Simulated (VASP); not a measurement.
# Sr3Sc2Fe2As2O5 with r2SCAN: from relaxation to properties, part 5 of 8

Aim: relax Sr3Sc2Fe2As2O5 with r2SCAN, compute its properties on that cell and hold them against experiment. The start is a computed cell from the Materials Project.

VASP 6.6.1; r2SCAN, spin-polarised from a ferromagnetic start; plane waves and PAW (Sr_sv, Sc_sv, Fe, As, O).

Still holding for the runs below: The magnetic state follows from one typed start and may not be the lowest.

So far, moment of the cell, from the last line of the log (μB): step 2 (relaxing cell and atoms (r2SCAN)) 7.11. The relaxed cell has a = 4.087, c = 27.451 Å (conventional setting).

## Step 5: Bands along the symmetry lines (r2SCAN)

Levels along the symmetry lines show where the bands peak and cross; KPOINTS_OPT computes them in the converged potential.

INCAR reads:

```
SYSTEM = Sr3Sc2Fe2As2O5
PREC = Accurate
ENCUT = 520
EDIFF = 1E-06
NELM = 100
ISMEAR = 0
SIGMA = 0.05
LREAL = .FALSE.
ALGO = Normal
METAGGA = R2SCAN
LASPH = .TRUE.
NBANDS = 97
ISPIN = 2
MAGMOM = 0 0.009 0.009 0.005 0.005 3.267 3.267 0.072 0.072 0.008 0.008 0.008 0.008 0.005
LMAXMIX = 4
LORBIT = 11
LWAVE = .FALSE.
LCHARG = .FALSE.
KPAR = 8
```

POSCAR reads:

```
Sr3Sc2Fe2As2O5
1.0
    0.0000000000     -4.0866801128      0.0000000000
   -4.0866801128      0.0000000000      0.0000000000
    2.0433400564     -2.0433400564    -13.7254649647
Sr Sc Fe As O
3 2 2 2 5
Direct
    0.5000000000      0.5000000000      0.0000000000
    0.6367726140      0.3632273860      0.7264547721
    0.3632273860      0.6367726140      0.2735452279
    0.9277614700      0.0722385300      0.1444770599
    0.0722385300      0.9277614700      0.8555229401
    0.7500000000      0.7500000000      0.5000000000
    0.2500000000      0.2500000000      0.5000000000
    0.8031938149      0.1968061851      0.3936123702
    0.1968061851      0.8031938149      0.6063876298
    0.9182618949      0.5817381051      0.1634762102
    0.4182618949      0.0817381051      0.1634762102
    0.0817381051      0.4182618949      0.8365237898
    0.5817381051      0.9182618949      0.8365237898
    0.0000000000      0.0000000000      0.0000000000
```

KPOINTS reads:

```
Automatic mesh
0
Gamma
7 7 7
0 0 0
```

KPOINTS_OPT reads:

```
Line mode
12
Line-mode
Reciprocal
  0.00000000   0.00000000   0.00000000 GAMMA
  0.50000000  -0.50000000   0.50000000 X

  0.50000000  -0.50000000   0.50000000 X
  0.51108146  -0.48891854   0.50000000 Y

  0.51108146  -0.48891854   0.50000000 Y
  0.51108146   0.00000000   0.25554073 S

  0.51108146   0.00000000   0.25554073 S
  0.00000000   0.00000000   0.00000000 GAMMA

  0.00000000   0.00000000   0.00000000 GAMMA
  0.00000000   0.00000000  -0.50000000 Z

  0.00000000   0.00000000  -0.50000000 Z
  0.48891854   0.00000000  -0.25554073 S1

  0.48891854   0.00000000  -0.25554073 S1
  0.50000000   0.00000000   0.00000000 N

  0.50000000   0.00000000   0.00000000 N
  0.50000000  -0.50000000   0.25000000 P

  0.50000000  -0.50000000   0.25000000 P
  0.48891854  -0.48891854  -0.01108146 Y1

  0.48891854  -0.48891854  -0.01108146 Y1
  0.00000000   0.00000000  -0.50000000 Z

  0.50000000  -0.50000000   0.50000000 X
  0.50000000  -0.50000000   0.25000000 P
```

The projector-augmented-wave data sets are Sr_sv, Sc_sv, Fe, As and O (PBE family, release 64).

The run is started by

```sh
$ mpirun -np 8 vasp_std
```

The program printed:

```text
[... set-up lines as in an earlier step ...]
 entering main loop
       N       E                     dE             d eps       ncg     rms          rms(c)
DAV:   1     0.127569700062E+04    0.12757E+04   -0.45020E+04 15520   0.116E+03
DAV:   2    -0.486177882547E+02   -0.13243E+04   -0.12149E+04 15688   0.377E+02
DAV:   3    -0.222552213334E+03   -0.17393E+03   -0.16432E+03 19150   0.148E+02
DAV:   4    -0.239760994849E+03   -0.17209E+02   -0.16685E+02 26896   0.462E+01
DAV:   5    -0.241253545031E+03   -0.14926E+01   -0.14477E+01 29856   0.106E+01    0.470E+01
DAV:   6    -0.231826965452E+03    0.94266E+01   -0.18195E+02 24308   0.762E+01    0.991E+01
DAV:   7    -0.189252186408E+03    0.42575E+02   -0.10001E+02 23024   0.529E+01    0.201E+01
DAV:   8    -0.190635385833E+03   -0.13832E+01   -0.83604E+00 24408   0.141E+01    0.144E+01
DAV:   9    -0.190484549955E+03    0.15084E+00   -0.10453E+00 22144   0.631E+00    0.703E+00
DAV:  10    -0.190423255143E+03    0.61295E-01   -0.47077E-01 24128   0.572E+00    0.228E+00
DAV:  11    -0.190443289594E+03   -0.20034E-01   -0.18772E-01 21644   0.261E+00    0.132E+00
DAV:  12    -0.190448848401E+03   -0.55588E-02   -0.31861E-02 25512   0.821E-01    0.762E-01
DAV:  13    -0.190451545350E+03   -0.26969E-02   -0.35228E-03 23260   0.327E-01    0.643E-01
DAV:  14    -0.190449844272E+03    0.17011E-02   -0.20696E-03 24880   0.462E-01    0.287E-01
DAV:  15    -0.190449885490E+03   -0.41217E-04   -0.68800E-04 26934   0.137E-01    0.231E-01
DAV:  16    -0.190449635012E+03    0.25048E-03   -0.18605E-04 26880   0.149E-01    0.156E-01
DAV:  17    -0.190449501560E+03    0.13345E-03   -0.16399E-04 26214   0.134E-01    0.789E-02
DAV:  18    -0.190449486196E+03    0.15364E-04   -0.20853E-04 24984   0.730E-02    0.362E-02
DAV:  19    -0.190449484873E+03    0.13234E-05   -0.39300E-05 26648   0.291E-02    0.215E-02
DAV:  20    -0.190449481910E+03    0.29631E-05   -0.51344E-06 22648   0.218E-02    0.775E-03
DAV:  21    -0.190449481919E+03   -0.95242E-08   -0.40315E-06 19384   0.846E-03
   1 F= -.19044948E+03 E0= -.19044689E+03  d E =-.518934E-02  mag=     7.1070
 Start KPOINTS_OPT (optional k-point list driver)
k-point batch [1-40\132]
       N       E                     dE             ncg
DAV:   1     0.137940655021E+05   -0.10195E+06    15520
DAV:   2    -0.349834837108E+05   -0.48778E+05    15776
DAV:   3    -0.410848248360E+05   -0.61013E+04    19091
DAV:   4    -0.416230111654E+05   -0.53819E+03    24760
DAV:   5    -0.416530177657E+05   -0.30007E+02    28712
DAV:   6    -0.416541326050E+05   -0.11148E+01    22552
DAV:   7    -0.416541709437E+05   -0.38339E-01    27808
DAV:   8    -0.416541723930E+05   -0.14493E-02    23944
DAV:   9    -0.416541724660E+05   -0.72932E-04    24568
DAV:  10    -0.416541724704E+05   -0.44656E-05    14183
DAV:  11    -0.416541724710E+05   -0.52285E-06    12128
[...]
k-point batch [121-132\132]
       N       E                     dE             ncg
DAV:   1     0.854704379744E+05   -0.40184E+05     4656
DAV:   2     0.709120659833E+05   -0.14558E+05     4708
DAV:   3     0.691003257094E+05   -0.18117E+04     5818
DAV:   4     0.689527004133E+05   -0.14763E+03     7328
DAV:   5     0.689447856234E+05   -0.79148E+01     8312
DAV:   6     0.689444178328E+05   -0.36779E+00     7264
DAV:   7     0.689444051452E+05   -0.12688E-01     7952
DAV:   8     0.689444045051E+05   -0.64015E-03     7520
DAV:   9     0.689444044681E+05   -0.36992E-04     7088
DAV:  10     0.689444044659E+05   -0.22025E-05     4664
DAV:  11     0.689444044657E+05   -0.20213E-06     3888
```

Elapsed: 25 min, on 8 MPI ranks of Intel Xeon 6975P-C (Granite Rapids), shared host; peak memory 17 GiB; 3.3 h of CPU time.

Parts of OUTCAR (step 5):

```text
   k-points           NKPTS =     40   k-points in BZ     NKDIM =     40   number of bands    NBANDS=     97

   NELECT =     108.0000    total number of electrons

 E-fermi :   4.2328

 spin component 1
 k-point     1 :       0.0000    0.0000    0.0000
  band No.  band energies     occupation
    ...
     52       1.9160      1.00000
     53       1.9160      1.00000
     54       2.5595      1.00000
     55       2.5595      1.00000
     56       3.8946      1.00000
     57       5.0073      0.00000
     58       5.0073      0.00000
     59       6.8672      0.00000
     60       6.9113      0.00000
     61       6.9761      0.00000
    ...

 k-point     2 :       0.1429    0.0000   -0.0000
  band No.  band energies     occupation
    ...
     52       1.7469      1.00000
     53       1.7836      1.00000
     54       1.8413      1.00000
     55       2.8969      1.00000
     56       3.8992      1.00000
     57       4.2660      0.17418
     58       4.9393      0.00000
     59       7.0405      0.00000
     60       7.0813      0.00000
     61       7.2301      0.00000
    ...

  Total        0.0388751      0.0388751      0.0471470      0.0000000     -0.0000000      0.0000000
  in kB        0.2717150      0.2717150      0.3295310      0.0000000     -0.0000000      0.0000000
  external PRESSURE =       0.2909870 kB  Pullay stress =       0.0000000 kB

 POSITION                                       TOTAL-FORCE (eV/Angst)
 -----------------------------------------------------------------------------------
     -2.04334     -2.04334      0.00000        -0.000000      0.000000      0.000000
      0.00000     -4.08668     -9.97093        -0.000000      0.000000     -0.001934
     -2.04334     -2.04334     -3.75454        -0.000000      0.000000      0.001934
     -0.00000     -4.08668     -1.98301        -0.000000      0.000000     -0.002616
     -2.04334     -2.04334    -11.74245        -0.000000      0.000000      0.002616
     -2.04334     -4.08668     -6.86273         0.000000      0.000000      0.000000
      0.00000     -2.04334     -6.86273         0.000000     -0.000000     -0.000000
      0.00000     -4.08668     -5.40251         0.000000     -0.000000     -0.005661
     -2.04334     -2.04334     -8.32295        -0.000000      0.000000      0.005661
     -2.04334     -4.08668     -2.24379         0.000000      0.000000     -0.004554
      0.00000     -2.04334     -2.24379        -0.000000     -0.000000     -0.004554
      0.00000     -2.04334    -11.48168        -0.000000      0.000000      0.004554
     -2.04334     -4.08668    -11.48168        -0.000000      0.000000      0.004554
      0.00000      0.00000      0.00000        -0.000000      0.000000      0.000000
 -----------------------------------------------------------------------------------
    total drift:                               -0.000000      0.000000      0.000000

  FREE ENERGIE OF THE ION-ELECTRON SYSTEM (eV)
  ---------------------------------------------------
  free  energy   TOTEN  =      -190.4494819191 eV

  energy  without entropy=     -190.4442925775  energy(sigma->0) =     -190.44688725

[... 9 parts as in an earlier step ...]

[... 13 further parts left out ...]
```

Spin-orbit coupling is off here; it would split degenerate levels. The cell is typed on its shortest vectors, so the axes of tensors and the coordinates of k-points follow the printed cell and not the standard setting.

Numbers from this step:

| Property | Result |
| --- | --- |
| bands | 97 |
| Fermi energy | 4.233 eV |
| pressure | 0.02910 GPa |

Spin up. Electronic bands along the path, in eV, zero at the Fermi level; # counts the bands kept:

| point | #28 | #29 | #30 | #31 | #32 | #33 | #34 | #35 |
| --- | --- | --- | --- | --- | --- | --- | --- | --- |
| Γ | -1.67 | -0.34 | 0.77 | 0.77 | 2.63 | 2.68 | 2.74 | 2.86 |
| 0.45 of the way | -1.83 | -0.90 | -0.63 | -0.30 | 3.09 | 3.10 | 3.22 | 3.72 |
| X | -2.02 | -2.00 | -1.99 | -1.99 | 2.69 | 2.93 | 3.96 | 3.97 |
| 0.55 of the way | -2.02 | -2.00 | -1.98 | -1.98 | 2.69 | 2.93 | 3.96 | 3.97 |
| Y | -2.02 | -2.01 | -1.98 | -1.98 | 2.69 | 2.93 | 3.96 | 3.97 |
| 0.45 of the way | -1.72 | -1.72 | -1.23 | -1.18 | 3.02 | 3.07 | 3.75 | 3.96 |
| S | -0.79 | -0.79 | -0.03 | 0.03 | 3.15 | 3.34 | 3.44 | 3.61 |
| 0.55 of the way | -0.99 | -0.48 | -0.36 | 0.60 | 2.89 | 2.95 | 3.26 | 3.29 |
| Γ | -1.67 | -0.34 | 0.77 | 0.77 | 2.63 | 2.68 | 2.74 | 2.86 |
| 0.55 of the way | -1.67 | -0.44 | 0.77 | 0.77 | 2.68 | 2.69 | 2.73 | 2.84 |
| Z | -1.67 | -0.52 | 0.77 | 0.77 | 2.66 | 2.68 | 2.69 | 2.88 |
| 0.45 of the way | -1.02 | -0.44 | -0.41 | 0.61 | 2.96 | 2.96 | 3.10 | 3.33 |
| S1 | -0.79 | -0.79 | -0.03 | 0.03 | 3.15 | 3.34 | 3.44 | 3.61 |
| 0.45 of the way | -0.81 | -0.77 | -0.02 | 0.01 | 3.15 | 3.35 | 3.43 | 3.63 |
| N | -0.81 | -0.77 | -0.01 | 0.00 | 3.15 | 3.39 | 3.40 | 3.65 |
| 0.55 of the way | -1.75 | -1.74 | -1.24 | -1.22 | 3.00 | 3.08 | 3.72 | 3.94 |
| P | -2.02 | -2.00 | -1.99 | -1.99 | 2.69 | 2.93 | 3.96 | 3.96 |
| 0.55 of the way | -2.02 | -2.00 | -1.98 | -1.98 | 2.69 | 2.93 | 3.96 | 3.97 |
| Y1 | -2.02 | -2.01 | -1.98 | -1.98 | 2.69 | 2.93 | 3.96 | 3.97 |
| 0.45 of the way | -1.86 | -1.24 | -0.90 | -0.53 | 2.95 | 3.28 | 3.38 | 3.80 |
| Z | -1.67 | -0.52 | 0.77 | 0.77 | 2.66 | 2.68 | 2.69 | 2.88 |
| jump to X | -2.02 | -2.00 | -1.99 | -1.99 | 2.69 | 2.93 | 3.96 | 3.97 |
| 0.45 of the way | -2.02 | -2.00 | -1.99 | -1.99 | 2.69 | 2.93 | 3.96 | 3.97 |
| P | -2.02 | -2.00 | -1.99 | -1.99 | 2.69 | 2.93 | 3.96 | 3.96 |

Of the projections kept (Sr, Sc, Fe, As, O), the largest for each band there; the rest of the weight can lie on other orbitals:

| point | #28 | #29 | #30 | #31 | #32 | #33 | #34 | #35 |
| --- | --- | --- | --- | --- | --- | --- | --- | --- |
| Γ | Fe 0.47 | As 0.45 | As 0.56 | As 0.56 | As 0.40 | Sc 0.88 | Fe 0.54 | Sr 0.78 |
| X | O 0.97 | O 0.97 | Fe 0.90 | Fe 0.90 | Sc 0.42 | Fe 0.32 | Sc 0.64 | Sc 0.66 |
| Y | O 0.93 | O 0.97 | Fe 0.87 | Fe 0.90 | Sc 0.42 | Fe 0.32 | Sc 0.64 | Sc 0.66 |
| S | Fe 0.49 | Fe 0.50 | As 0.49 | As 0.49 | Sc 0.88 | Sr 0.26 | Fe 0.38 | Fe 0.35 |
| Γ | Fe 0.47 | As 0.45 | As 0.56 | As 0.56 | As 0.40 | Sc 0.88 | Fe 0.54 | Sr 0.78 |
| Z | Fe 0.47 | As 0.44 | As 0.56 | As 0.56 | Fe 0.49 | Sc 0.88 | Fe 0.46 | Sc 0.85 |

Spin down. The electronic bands at the labelled points (eV, zero at the Fermi level; # counts the bands kept):

| point | #20 | #21 | #22 | #23 | #24 | #25 | #26 | #27 |
| --- | --- | --- | --- | --- | --- | --- | --- | --- |
| Γ | -2.16 | -2.16 | -1.61 | 0.32 | 0.38 | 0.83 | 0.92 | 0.92 |
| 0.45 of the way | -2.42 | -1.94 | -1.25 | -0.27 | 0.09 | 0.18 | 0.57 | 1.05 |
| X | -2.01 | -1.99 | -0.92 | -0.91 | -0.67 | -0.67 | 0.69 | 0.69 |
| 0.55 of the way | -2.01 | -1.99 | -0.92 | -0.91 | -0.67 | -0.67 | 0.69 | 0.69 |
| Y | -2.01 | -2.00 | -0.92 | -0.91 | -0.67 | -0.66 | 0.69 | 0.69 |
| 0.45 of the way | -2.33 | -2.28 | -0.81 | -0.77 | -0.30 | -0.28 | 0.66 | 0.67 |
| S | -2.44 | -2.41 | -0.50 | -0.41 | 0.12 | 0.14 | 0.54 | 0.58 |
| 0.55 of the way | -2.31 | -2.23 | -1.32 | 0.09 | 0.36 | 0.51 | 0.52 | 1.26 |
| Γ | -2.16 | -2.16 | -1.61 | 0.32 | 0.38 | 0.83 | 0.92 | 0.92 |
| 0.55 of the way | -2.15 | -2.15 | -1.61 | 0.31 | 0.40 | 0.75 | 0.92 | 0.92 |
| Z | -2.14 | -2.14 | -1.61 | 0.31 | 0.43 | 0.67 | 0.92 | 0.92 |
| 0.45 of the way | -2.29 | -2.24 | -1.34 | 0.08 | 0.39 | 0.52 | 0.54 | 1.30 |
| S1 | -2.44 | -2.41 | -0.50 | -0.41 | 0.12 | 0.14 | 0.54 | 0.58 |
| 0.45 of the way | -2.45 | -2.40 | -0.48 | -0.43 | 0.12 | 0.14 | 0.55 | 0.57 |
| N | -2.46 | -2.39 | -0.46 | -0.45 | 0.13 | 0.14 | 0.56 | 0.56 |
| 0.55 of the way | -2.31 | -2.30 | -0.79 | -0.79 | -0.31 | -0.30 | 0.66 | 0.66 |
| P | -2.01 | -1.99 | -0.92 | -0.91 | -0.67 | -0.67 | 0.69 | 0.69 |
| 0.55 of the way | -2.01 | -1.99 | -0.92 | -0.91 | -0.67 | -0.67 | 0.69 | 0.69 |
| Y1 | -2.01 | -2.00 | -0.92 | -0.91 | -0.67 | -0.66 | 0.69 | 0.69 |
| 0.45 of the way | -2.40 | -1.98 | -1.17 | -0.42 | -0.08 | 0.05 | 0.59 | 0.92 |
| Z | -2.14 | -2.14 | -1.61 | 0.31 | 0.43 | 0.67 | 0.92 | 0.92 |
| jump to X | -2.01 | -1.99 | -0.92 | -0.91 | -0.67 | -0.67 | 0.69 | 0.69 |
| 0.45 of the way | -2.01 | -1.99 | -0.92 | -0.91 | -0.67 | -0.67 | 0.69 | 0.69 |
| P | -2.01 | -1.99 | -0.92 | -0.91 | -0.67 | -0.67 | 0.69 | 0.69 |

Of the projections kept (Sr, Sc, Fe, As, O), the largest for each band there; the rest of the weight can lie on other orbitals:

| point | #20 | #21 | #22 | #23 | #24 | #25 | #26 | #27 |
| --- | --- | --- | --- | --- | --- | --- | --- | --- |
| Γ | O 0.51 | O 0.51 | Fe 0.99 | Fe 0.96 | Fe 0.90 | Fe 0.47 | Fe 0.97 | Fe 0.97 |
| X | O 0.97 | O 0.97 | Fe 0.93 | Fe 0.93 | Fe 0.95 | Fe 0.95 | Fe 0.99 | Fe 0.99 |
| Y | O 0.97 | O 0.97 | Fe 0.93 | Fe 0.93 | Fe 0.95 | Fe 0.95 | Fe 0.99 | Fe 0.99 |
| S | As 0.41 | As 0.39 | Fe 0.97 | Fe 0.97 | Fe 0.94 | Fe 0.94 | Fe 0.97 | Fe 0.97 |
| Γ | O 0.51 | O 0.51 | Fe 0.99 | Fe 0.96 | Fe 0.90 | Fe 0.47 | Fe 0.97 | Fe 0.97 |
| Z | O 0.56 | O 0.56 | Fe 0.99 | Fe 0.96 | Fe 0.89 | Fe 0.49 | Fe 0.98 | Fe 0.98 |

There is no gap at this level.

(Continued in part 6 of 8.)

[Lines on the potential files, build, host, timing and source positions are cut from VASP's logs without a mark.]

[Logs are printed without paths, hosts, clocks, repeated set-up lines and the standing remarks that a program may print on its own settings, such as how far it seeks lower states.]

[Hosts, paths, dates, database ids (printed as entryN), source tags and the programs' standing remarks are cut or masked in the printed files.]

[A measured line is paired with the nearest computed mode of its activity, which favours agreement.]

[In band tables of VASP the shares of atoms and orbitals are scaled to a sum of 1 inside the atoms' spheres.]
